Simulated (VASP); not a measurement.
# TmSi2Pt2 (P1) in VASP: single point with PBE

Aim: the single point of TmSi2Pt2 with PBE.

Program: VASP 6.6.1. These are calculated values, not measurements. Logs are shortened: lines on timing, memory, paths and dates and some standing lists are left out, and cuts for length are marked.

**1. The cell of the first run**

The typed cell holds 5 atoms: a = 4.057 Å, b = 4.067 Å, c = 5.656 Å, α = 68.00°, β = 69.19°, γ = 90.11°.

**2. Single point, PBE, collinear spin, ferromagnetic start**

POSCAR reads:

```
TmSi2Pt2
1.0
   -0.0039830000      4.0573380000      0.0064980000
    4.0669540000     -0.0039830000     -0.0372420000
    2.0760510000      2.0189010000     -4.8584830000
Pt Si Tm
2 2 1
Direct
    0.7249070000      0.2285980000      0.4875440000
    0.2726330000      0.7556940000      0.4780590000
    0.3432120000      0.3690690000      0.2761790000
    0.6617150000      0.6710630000      0.7016580000
    0.0026330000      0.0155300000      0.9913120000
```

INCAR.step1 reads:

```
PREC = Accurate
ENCUT = 520
EDIFF = 1E-6
ISMEAR = -1
SIGMA = 0.1
LREAL = F
LASPH = T
NELM = 200
ALGO = Normal
ISIF = 2
LWAVE = F
LCHARG = T
ISPIN = 2
MAGMOM = 0 0 0 0 1.51
LMAXMIX = 6
GGA = PE
NBANDS = 46
GGA_COMPAT = F
NEDOS = 2001
LORBIT = 11
```

KPOINTS.step1 reads:

```
Automatic mesh
0
Gamma
  5 5 4
  0 0.5 0.5
```

INCAR.step2 reads:

```
PREC = Accurate
ENCUT = 520
EDIFF = 1E-6
ISMEAR = -5
SIGMA = 0.1
LREAL = F
LASPH = T
NELM = 200
ALGO = Normal
ISIF = 2
LWAVE = F
LCHARG = F
ISPIN = 2
MAGMOM = 0 0 0 0 1.51
LORBIT = 11
LMAXMIX = 6
GGA = PE
NBANDS = 46
NEDOS = 2001
ICHARG = 11
GGA_COMPAT = F
```

KPOINTS.step2 reads:

```
Automatic mesh
0
Gamma
  8 8 6
```

Potentials or basis: VASP PAW PBE potentials, release 64 (Pt_sv_GW, Si, Tm).

Run with:

```bash
cat potpaw_PBE.64/Pt_sv_GW/POTCAR potpaw_PBE.64/Si/POTCAR potpaw_PBE.64/Tm/POTCAR > POTCAR
cp INCAR.step1 INCAR
cp KPOINTS.step1 KPOINTS
mpirun -np 1 vasp_std > vasp.out
cp INCAR.step2 INCAR
cp KPOINTS.step2 KPOINTS
mpirun -np 1 vasp_std > vasp.out
```

OUTCAR:

```text
PREC = Accurate
   ENCUT = 520
   EDIFF = 1E-6
   ISMEAR = -5
   LREAL = F
   LASPH = T
   NELM = 200
   ISIF = 2
   ISPIN = 2
   LORBIT = 11
   GGA = PE
   ICHARG = 11

 ion  position               nearest neighbor table
   1  0.725  0.229  0.488-   4 2.10   3 2.23   3 2.32   4 2.49   2 2.68   2 2.82   2 2.94   2 3.06
                             5 3.08   5 3.11   5 3.22   5 3.25
   2  0.273  0.756  0.478-   3 2.23   3 2.29   4 2.30   4 2.30   1 2.68   1 2.82   1 2.94   1 3.06
                             5 3.08   5 3.14   5 3.14   5 3.28
   3  0.343  0.369  0.276-   1 2.23   2 2.23   2 2.29   1 2.32   4 2.79   5 3.14   5 3.14   5 3.23
                             5 3.24   5 3.46
   4  0.662  0.671  0.702-   1 2.10   2 2.30   2 2.30   1 2.49   3 2.79   5 3.14   5 3.17   5 3.23
                             5 3.25   5 3.44
   5  0.003  0.016  0.991-   1 3.08   2 3.08   1 3.11   3 3.14   2 3.14   2 3.14   4 3.14   3 3.14
                             4 3.17   1 3.22   3 3.23   4 3.23   3 3.24   4 3.25   1 3.25   2 3.28

  LATTYP: Found a triclinic cell.
 ALAT       =     7.9807560857
 B/A-ratio  =     0.5096166854
 C/A-ratio  =     0.5083910741
 COS(alpha) =     0.0019756136
 COS(beta)  =     0.2537539667
 COS(gamma) =     0.7537855707

  Lattice vectors:

 A1 = (  -6.0578570000,   2.0268670000,  -4.7839990000)
 A2 = (  -4.0669540000,   0.0039830000,   0.0372420000)
 A3 = (  -0.0039830000,   4.0573380000,   0.0064980000)

Analysis of symmetry for initial positions (statically):
=====================================================================
 Subroutine PRICEL returns:
 Original cell was already a primitive cell.

 Routine SETGRP: Setting up the symmetry group for a
 triclinic supercell.

 Subroutine GETGRP returns: Found  1 space group operations
 (whereof  1 operations were pure point group operations)
 out of a pool of  2 trial point group operations.

The static configuration has the point symmetry C_1 .

Analysis of symmetry for dynamics (positions and initial velocities):
=====================================================================
 Subroutine PRICEL returns:
 Original cell was already a primitive cell.

 Routine SETGRP: Setting up the symmetry group for a
 triclinic supercell.

 Subroutine GETGRP returns: Found  1 space group operations
 (whereof  1 operations were pure point group operations)
 out of a pool of  2 trial point group operations.

The dynamic configuration has the point symmetry C_1 .

Analysis of structural, dynamic, and magnetic symmetry:
=====================================================================
 Subroutine PRICEL returns:
 Original cell was already a primitive cell.

 Routine SETGRP: Setting up the symmetry group for a
 triclinic supercell.

 Subroutine GETGRP returns: Found  1 space group operations
 (whereof  1 operations were pure point group operations)
 out of a pool of  2 trial point group operations.

The overall configuration has the point symmetry C_1 .

 Subroutine INISYM returns: Found  1 space group operations
 (whereof  1 operations are pure point group operations),
 and found     1 'primitive' translations

----------------------------------------------------------------------------------------

                                     Primitive cell

  volume of cell :      79.9092

  direct lattice vectors                    reciprocal lattice vectors
    -0.003983000  4.057338000  0.006498000     0.001183083  0.246303454  0.102854827
     4.066954000 -0.003983000 -0.037242000     0.246850524  0.000073348  0.105510786
     2.076051000  2.018901000 -4.858483000    -0.001890615  0.000328857 -0.206496777

  length of vectors
     4.057345158  4.067126463  5.656041554     0.266919288  0.268454302  0.206505694

  position of ions in fractional coordinates (direct lattice)
     0.724907000  0.228598000  0.487544000
     0.272633000  0.755694000  0.478059000
     0.343212000  0.369069000  0.276179000
     0.661715000  0.671063000  0.701658000
     0.002633000  0.015530000  0.991312000

[... 41 lines left out ...]
  0.375000 -0.000000  0.000000      2.000000
  0.500000 -0.000000 -0.000000      1.000000
  0.000000  0.125000  0.000000      2.000000
[... 16 lines left out ...]
  0.125000  0.375000  0.000000      2.000000
  0.250000  0.375000  0.000000      2.000000
 [... further k-points ...]
   k-points           NKPTS =    196   k-points in BZ     NKDIM =    196   number of bands    NBANDS=     46
   number of dos      NEDOS =   2001   number of ions     NIONS =      5
   total plane-waves  NPLWV =  37800
   dimension x,y,z NGX =    30 NGY =   30 NGZ =   42
   dimension x,y,z NGXF=    60 NGYF=   60 NGZF=   84
   ions per type =               2   2   1
   NGX,Y,Z   is equivalent  to a cutoff of  12.29, 12.26, 12.34 a.u.
   NGXF,Y,Z  is equivalent  to a cutoff of  24.58, 24.53, 24.69 a.u.
 SYSTEM =  unknown system
   PREC   = accura    normal or accurate (medium, high low for compatibility)
   ISTART =      0    job   : 0-new  1-cont  2-samecut
   ICHARG =     11    charge: 1-file 2-atom 10-const
   ISPIN  =      2    spin polarized calculation?
   LNONCOLLINEAR =      F non collinear calculations
   LSORBIT =      F    spin-orbit coupling
   LASPH  =      T    aspherical Exc in radial PAW
   ENCUT  =  520.0 eV  38.22 Ry    6.18 a.u.   7.54  7.56 10.52*2*pi/ulx,y,z
   NELM   =    200;   NELMIN=  2; NELMDL=  0     # of ELM steps
   EDIFF  = 0.1E-05   stopping-criterion for ELM
   LREAL  =      F    real-space projection
   EDIFFG = 0.1E-04   stopping-criterion for IOM
   NSW    =      0    number of steps for IOM
   IBRION =     -1    ionic relax: 0-MD 1-quasi-New 2-CG
   NFREE  =      0    steps in history (QN), initial steepest desc. (CG)
   ISIF   =      2    stress and relaxation
   ISYM   =      2    0-nonsym 1-usesym 2-fastsym
   POTIM  = 0.5000    time-step for ionic-motion
   TEBEG  =    0.0;   TEEND  =   0.0 temperature during run
   PSTRESS=    0.0 pullay stress
   NELECT =      67.0000    total number of electrons
   NUPDOWN=      -1.0000    fix difference up-down
   EMIN   =  10.00;   EMAX   =-10.00  energy-range for DOS
   EFERMI =   0.00;   METHOD = LEGACY
   ISMEAR =    -5;   SIGMA  =   0.10  broadening in eV -4-tet -1-fermi 0-gaus
   EFERMI_NEDOS =   21; number of points for ismear=-14 and -15
   IALGO  =     38    algorithm
   IMIX   =      4    mixing-type and parameters
     AMIX     =   0.40;   BMIX     =  1.00
     AMIX_MAG =   1.60;   BMIX_MAG =  1.00
  volume/ion in A,a.u.               =      15.98       107.85
  Fermi-wavevector in a.u.,A,eV,Ry     =   1.543716  2.917201 32.423504  2.383060
  Thomas-Fermi vector in A             =   2.649340
   LORBIT       =     11    0 simple, 1 ext, 2 COOP (PROOUT), +10 PAW based schemes
   GGA     = PE    functional components
   LHFCALC =     F    Hartree Fock is set to
   AEXX    =    0.0000 exact exchange contribution
   IVDW    =     0    specifies the selected vdW correction
   LEPSILON=     F    determine dielectric tensor
   LRPA    =     F    only Hartree local field effects (RPA)
 spin polarized calculation
 Fermi weights with tetrahedron method with Bloechl corrections
  energy-cutoff  :      520.00
  volume of cell :       79.91
 maximum number of plane-waves:      2175

 number of electron      67.0000007 magnetization      -1.3699690

 Free energy of the ion-electron system (eV)
  ---------------------------------------------------
  ext. energy  EPLUGINS =         0.00000000
  ---------------------------------------------------
  free energy    TOTEN  =       -29.54955062 eV

  energy without entropy =      -29.54955062  energy(sigma->0) =      -29.54955062

 E-fermi :   9.1259     XC(G=0): -12.3580

 val. band max:        9.4230365937   @ k =  -0.0000  -0.3750   0.3333
 cond. band min:       9.0617573992   @ k =   0.3750  -0.2500   0.3333
 fundamental gap:     -0.3612791945
 Fermi energy:         9.1258953806

 spin component 1

 k-point     1 :       0.0000    0.0000    0.0000
  band No.  band energies     occupation
      1     -90.6694      1.00000
      2     -90.6316      1.00000
      3     -45.1238      1.00000
      4     -45.0658      1.00000
      5     -44.9306      1.00000
      6     -44.8606      1.00000
[... 1141 lines left out ...]
     44      16.2737      0.00000
     45      16.8243      0.00000

 [... further k-points ...]

 spin component 2

 k-point     1 :       0.0000    0.0000    0.0000
  band No.  band energies     occupation
      1     -90.6712      1.00000
      2     -90.6337      1.00000
      3     -45.1265      1.00000
      4     -45.0664      1.00000
      5     -44.9333      1.00000
      6     -44.8614      1.00000
[... 1141 lines left out ...]
     44      16.2317      0.00000
     45      16.7820      0.00000

 [... further k-points ...]

 [bands above 45 left out]

------------------------ aborting loop because EDIFF is reached ----------------------------------------

  FORCE on cell =-STRESS in cart. coord.  units (eV):
  Direction    XX          YY          ZZ          XY          YZ          ZX
  --------------------------------------------------------------------------------------
  -------------------------------------------------------------------------------------
  Total       18.2475967     19.1059184      9.6906600      0.0136791     -1.7261177      3.8482663
  in kB      365.8638533    383.0731816    194.2974879      0.2742647    -34.6086172     77.1576421
  external PRESSURE =     314.4115076 kB  Pullay stress =       0.0000000 kB

 VOLUME and BASIS-vectors are now :
 -----------------------------------------------------------------------------
  energy-cutoff  :      520.00
  volume of cell :       79.91
      direct lattice vectors                 reciprocal lattice vectors
    -0.003983000  4.057338000  0.006498000     0.001183083  0.246303454  0.102854827
     4.066954000 -0.003983000 -0.037242000     0.246850524  0.000073348  0.105510786
     2.076051000  2.018901000 -4.858483000    -0.001890615  0.000328857 -0.206496777

 POSITION                                       TOTAL-FORCE (eV/Angst)
 -----------------------------------------------------------------------------------
      1.93898      3.92459     -2.37253         4.267831      1.189799      0.554350
      4.06476      2.06831     -2.34901         0.117859     -0.381670     -0.514064
      2.07298      1.94864     -1.35333        -0.329027     -1.026251      4.973286
      4.18322      4.09871     -3.42969        -3.949797      0.264988     -5.330944
      2.12116      2.01198     -4.81683        -0.106867     -0.046866      0.317372
 -----------------------------------------------------------------------------------
    total drift:                               -0.000918     -0.000899     -0.003348

  FREE ENERGIE OF THE ION-ELECTRON SYSTEM (eV)
  ---------------------------------------------------
  free  energy   TOTEN  =       -29.5495506185 eV

  energy  without entropy=      -29.5495506185  energy(sigma->0) =      -29.54955062

 total charge

# of ion       s       p       d       f       tot
--------------------------------------------------
    1        4.994   6.150   7.654   0.023  18.821
    2        4.939   6.147   7.632   0.021  18.740
    3        0.756   0.966   0.000   0.000   1.722
    4        0.762   0.958   0.000   0.000   1.721
    5        2.103   5.999   0.467  12.472  21.041
--------------------------------------------------
tot         13.556  20.220  15.753  12.516  62.045

 magnetization (x)

# of ion       s       p       d       f       tot
--------------------------------------------------
    1        0.005   0.001  -0.006   0.000  -0.000
    2        0.004   0.001  -0.006   0.000  -0.001
    3        0.000  -0.000   0.000   0.000  -0.000
    4        0.000  -0.001   0.000   0.000  -0.000
    5       -0.001   0.017  -0.008  -1.354  -1.346
--------------------------------------------------
tot          0.008   0.017  -0.020  -1.353  -1.348
```

Wall time 1.7 h (1 thread of AMD EPYC 7R43 (Zen 3), shared host); peak memory 1 GiB.

What came out:

```yaml
Net_moment: -1.37 μB per cell
Site_moments: Pt -0.00; Si -0.00; Tm -1.35 μB
Valence_electrons_inside_the_program's_atomic_spheres: Pt 18.82, 18.74; Si 1.72; Tm 21.04
```

Caveat: the magnetic or orbital state may not be the lowest; spin-orbit coupling is left out, which moves the levels of the heavy elements; semilocal functionals describe open f shells poorly, which spoils levels, moments and volumes.
